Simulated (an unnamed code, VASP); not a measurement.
**Cross-check of Mo2N between VASP and the unnamed code**

Aim: how closely do two programs agree when they are given the same cell, functional and k mesh? The cell is taken from a series of runs on this material, whose earlier steps may have relaxed, scaled, displaced or heated it; both programs get it as it stands.

Program: the unnamed code. Level of theory: plane waves, with VASP 6.6.1 beside it; PBE. Results are calculated unless marked as measured.

### Step 1. The starting structure

The cell holds 3 atoms: 1 N and 2 Mo. Its edges and angles: a = 2.941 Å, b = 2.941 Å, c = 28.600 Å, α = 90.0°, β = 90.0°, γ = 120.0°. Vacuum lies along c.

### Step 2. The unnamed code: zone-centre phonons, PBE

The unnamed code runs on its PAW soft_1 files.

Second derivatives magnify differences that forces hide, and they need a tight electronic threshold.

Input file input.yaml:

```yaml
crystal:
  lattice:
    - [2.9412027144, 0.0, 0.0]
    - [-1.4706013572, 2.5471562683, 0.0]
    - [0.0, 0.0, 28.6]
  atoms:
    - { symbol: "N", position: [0.0, 0.0, 0.3496503497] }
    - { symbol: Mo, position: [0.3333333333, 0.6666666667, 0.393889528] }
    - { symbol: Mo, position: [0.6666666667, 0.3333333333, 0.3054111713] }
  periodic: [true, true, false]
kpoints:
  mp_grid: { grid: [18, 18, 1] }
hamiltonian:
  xc: pbe
  pseudopotentials: { kind: paw, paw: { folder: soft_1 } }
scf:
  occupations: { method: methfessel_paxton, width: 0.2 }
output:
  eigenvalues: true
phonons:
  method: dfpt
```

Command:

```
$ dft run input.yaml --threads 4 --pin off --max-ram 16384MiB --backend cpu --events-out ev --progress --plain --runs-dir out
```

Numbers of over 12 decimals in the logs are rounded to 6 here.

The log of the run:

```text
Warning: crystal.symmetry: narrowed to the stabiliser of the run's FFT grids — unitary ops 12 → 6. A phonons.method: dfpt run fills in the rows of the dynamical matrix that it does not solve by its symmetry operations, which is exact only for operations that map its FFT grids onto themselves: filled in by any other, the frequencies could depend on the order in which like atoms are typed, or, by more than the grids' own error, on where the crystal sits among the grids' points. Excluded: 6 operations. The run can therefore solve more perturbations, solve them on more k-points, or both, and cost more. [rest of the remark cut]
Engine: dft, aarch64-unknown-linux-gnu
Pseudopotentials: kind: paw
Pseudopotential: N, paw, valence charge 5, recommended cutoff 420 eV (normal), soft_1/N.paw
Pseudopotential: Mo, paw, valence charge 14, recommended cutoff 420 eV (normal), soft_1/Mo.paw
Functional definition: PBE
  parameter kappa = 0.804
  parameter beta = 0.066725
  exchange = pbe_x(kappa = kappa, mu = beta*pi^2/3)
  correlation = pbe_c(beta = beta)
Crystal: 3 atoms, lattice volume = 214.263 Å³
Basis set: ecut = 420 eV, 4127 PW (Γ), exchange–correlation on 40×40×384 points (8 copies of the dense FFT grid, shifted against one another)
Bands: 21, of which v1, the nominal top of the filled ones, is band 17 counted from 1 (16 counted from 0)
Symmetry: 12 space group operations
k-points: 91 of 324 (irreducible under 2 space group operations, time reversal used)
Non-local potential: N, projectors of the file, l = 0: 2, l = 1: 2, l = 2: 1
Non-local potential: Mo, projectors of the file, l = 0: 3, l = 1: 2, l = 2: 2, l = 3: 1
PAW form: soft (Blöchl's): semilocal exchange-correlation on the pseudo side does not see the compensation charge
PAW one-centre angular grid: N, 110 points (default); XC on 64 Gauss nodes
PAW one-centre angular grid: Mo, 590 points (default); XC on 64 Gauss nodes
Initial density: superposition of atomic densities (neutral atoms: chi_scale 0, normalization atom)
Initial wavefunctions: pseudopotential atomic-orbital guess
Functional: x = pbe(κ = 0.804, μ = 0.219515), c = pbe(β = 0.066725)
SCF iter   1: F=—  HF=-10297.580191 eV  |F-HF|=—  |Δ(HF+E_count)|=         —  Δρ=7.37e-2  dr2=1.66e1  ethr=3.10e-3  ⟨swp⟩=12.0  Hψ=33239  notcnv=0
automatic band count: the SCF goes on with 25 bands, as 21 were too few: the levels above may hold too much charge
preconditioner: auto → LDOS  [metal: Δε(μ)=0.021 eV  Ē_g=9.645 eV  σ=0.200 eV  W_gap=0.09  n_scr=18 (ndim 8)  ℏωp=10.5 eV  f_vac=0.742  D(μ)=1.33/eV (n_scr^D=8)  β→1.0]
SCF iter   2: F=—  HF=-10299.213237 eV  |F-HF|=—  |Δ(HF+E_count)|=    1.63e0  S|Δr|=    0.00e0  Δρ=9.91e-2  dr2=2.99e1  ethr=3.10e-3  ⟨swp⟩=6.0  Hψ=8348  notcnv=0  defer=161
SCF iter   3: F=—  HF=-10293.839401 eV  |F-HF|=—  |Δ(HF+E_count)|=    5.37e0  S|Δr|=    0.00e0  Δρ=1.80e-2  dr2=5.84e-1  ethr=3.10e-3  ⟨swp⟩=5.1  Hψ=7402  notcnv=0  defer=132
SCF iter   4: F=—  HF=-10293.774940 eV  |F-HF|=—  |Δ(HF+E_count)|=   6.45e-2  S|Δr|=    0.00e0  Δρ=4.89e-3  dr2=7.64e-2  ethr=1.77e-3  ⟨swp⟩=3.0  Hψ=5394  notcnv=0  defer=150
SCF iter   5: F=—  HF=-10293.756737 eV  |F-HF|=—  |Δ(HF+E_count)|=   1.82e-2  S|Δr|=    0.00e0  Δρ=1.76e-3  dr2=8.11e-3  ethr=2.31e-4  ⟨swp⟩=3.3  Hψ=4343  notcnv=0  defer=150
SCF iter   6: F=—  HF=-10293.755205 eV  |F-HF|=—  |Δ(HF+E_count)|=   1.53e-3  S|Δr|=    0.00e0  Δρ=5.31e-4  dr2=6.27e-4  ethr=2.46e-5  ⟨swp⟩=3.6  Hψ=4268  notcnv=0  defer=150
SCF iter   7: F=—  HF=-10293.755269 eV  |F-HF|=—  |Δ(HF+E_count)|=   6.42e-5  S|Δr|=    0.00e0  Δρ=1.76e-4  dr2=7.73e-5  ethr=1.90e-6  ⟨swp⟩=4.1  Hψ=4757  notcnv=0  defer=150
SCF iter   8: F=—  HF=-10293.755259 eV  |F-HF|=—  |Δ(HF+E_count)|=   9.96e-6  S|Δr|=    0.00e0  Δρ=6.45e-5  dr2=7.22e-6  ethr=2.34e-7  ⟨swp⟩=3.6  Hψ=4364  notcnv=0  defer=150
SCF iter   9: F=—  HF=-10293.755259 eV  |F-HF|=—  |Δ(HF+E_count)|=   7.32e-7  S|Δr|=    0.00e0  Δρ=1.75e-5  dr2=3.34e-7  ethr=2.19e-8  ⟨swp⟩=4.0  Hψ=5066  notcnv=0  defer=150
SCF iter  10: F=—  HF=-10293.755403 eV  |F-HF|=—  |Δ(HF+E_count)|=   1.45e-4  S|Δr|=    0.00e0  Δρ=4.93e-6  dr2=2.75e-8  ethr=1.01e-9  ⟨swp⟩=4.0  Hψ=5161  notcnv=0  defer=150
SCF iter  11: F=—  HF=-10293.755403 eV  |F-HF|=—  |Δ(HF+E_count)|=   1.22e-8  S|Δr|=    0.00e0  Δρ=6.77e-7  dr2=2.06e-9  ethr=8.33e-11  ⟨swp⟩=3.9  Hψ=4908  notcnv=0  defer=150
SCF iter  12: F=—  HF=-10293.755404 eV  |F-HF|=—  |Δ(HF+E_count)|=   5.82e-9  S|Δr|=    0.00e0  Δρ=1.18e-7  dr2=2.91e-11  ethr=6.26e-12  ⟨swp⟩=3.9  Hψ=4174  notcnv=0  defer=150
SCF iter  13: F=-10293.755404 eV  HF=-10293.755404 eV  |F-HF|=4.73e-11  |Δ(HF+E_count)|=   1.15e-9  S|Δr|=    0.00e0  Δρ=4.29e-8  dr2=4.33e-12  ethr=1.00e-12  ⟨swp⟩=25.0  Hψ=21295  notcnv=0
SCF 1 converged in 13 iterations: F = -10293.755404 eV  dr2 = 4.33e-12
  greatest PAW one-centre occupation: 0.999 electrons in one spin orbital (limit 2), on the Mo atom at site 2 (counted from 0), in its partial waves of l = 0
DFPT response loops at Γ: preconditioner auto → none (partly filled bands, converged f_vac=0.747); β = 0.50; Broyden in place of MSR1
SCF converged after 13 iterations
Stability not checked: this state was not tested for a lower state beside it, because cold or Methfessel-Paxton smearing, or corrected tetrahedra, fill the levels in a way that the test cannot read (fill_not_monotonic; see scf.lower_state_search)
Free energy (F): -10293.755404 eV
Harris-Foulkes:  -10293.755404 eV  (|F-HF|=4.73e-11)
Internal energy: -10293.754536 eV  (E = F + TS)
E sigma→0 (E₀):  -10293.755187 eV
Entropy (-TS):   -0.000868 eV (-0.289 meV/atom)
Fermi energy:    -4.914922 eV
Step filling:    the computed levels leave a gap of 0.0000 eV = 0.0 smearing widths at the electron count; against every level under it full and every level over it empty, smearing changes F+E_penalty+E_count by +0.067 meV and its σ→0 estimate by +0.284 meV
--- Per-component energies (eV) ---
  E_band       = -925.423817
  E_kinetic    = 966.943673
  E_local      = -76890.666084  (includes V_loc(G=0)·N_el)
  E_nonlocal   = 333.383654
  E_hartree    = 37756.508812
  E_xc         = -407.692851
  E_vxc        = -509.186889  (∫ρ·V_xc dr)
  E_paw        = -6551.424045  (= ΣΔE_a)
  E_vpaw       = -338.916491  (= ΣTr[D̂ρ^β])
  E_aug_tail   = 0.001027  (compensation charges beyond the density's cutoff)
  E_ewald      = 34499.191277
  E_smearing   = -0.000868  (= −TS)
  E_closure    = 0.000000  (closes the sum)
  Σ components = -10293.755404   (vs F -10293.755404, Δ=0.00e0)
--- Band table (eV; the first three rows and the last of 91) ---
  k-point 0: bands = [... 13 lower, -6.2493, -6.2493, -6.0648, -5.6960, -4.7280, -4.7280, -4.4465, -4.3564, ... 4 higher]
  k-point 1: bands = [... 13 lower, -6.4388, -6.1700, -5.9789, -5.8273, -4.9724, -4.8366, -4.4077, -4.2085, ... 4 higher]
  k-point 2: bands = [... 13 lower, -6.8275, -6.2010, -5.9394, -5.7719, -4.9453, -4.9348, -4.4451, -3.9790, ... 4 higher]
  k-point 90: bands = [... 13 lower, -6.8767, -6.4140, -5.7754, -4.5191, -3.8280, -3.2007, -2.9928, -1.9246, ... 4 higher]
  ° read free of the cell's end (the report's vacuum.weakly_bound_levels)
--- Phonons (Γ-DFPT): 6 representative perturbations + reference, on 91 of 324 k-points (Σ response iterations 33) ---
  ASR residual: 5.569e-5 → 0.000e0 eV/Å²; symmetrization residual: 1.056e-5 eV/Å²
  The last average, over the group as it would stand without the narrowing to the FFT grids, took up to 6.093e-7 eV/Å² of the zone centre's force constants
  ASR residual per site (eV/Å²): 2.46e-5 5.45e-5 5.57e-5
  Γ frequencies (cm⁻¹): 0.00 0.00 0.00 108.98 108.98 110.27 110.27 214.88 606.55
  non-analytic LO–TO correction: not included (Born effective charges unavailable; polar crystals: no LO–TO splitting at Γ)
```

Wall time 1.7 min (4 threads of Arm Neoverse V1, shared host); peak memory 1.4 GiB.

[end of part 1 of 2]

[Lines on the potential files, build, host, timing and source positions are cut from VASP's logs without a mark.]

[Logs are printed without paths, hosts, clocks, repeated set-up lines and the standing remarks that a program may print on its own settings, such as how far it seeks lower states.]

[Hosts, paths, dates, database ids (printed as entryN), source tags and the programs' standing remarks are cut or masked in the printed files.]

[VASP runs that did not converge can be left out without a line of their own.]
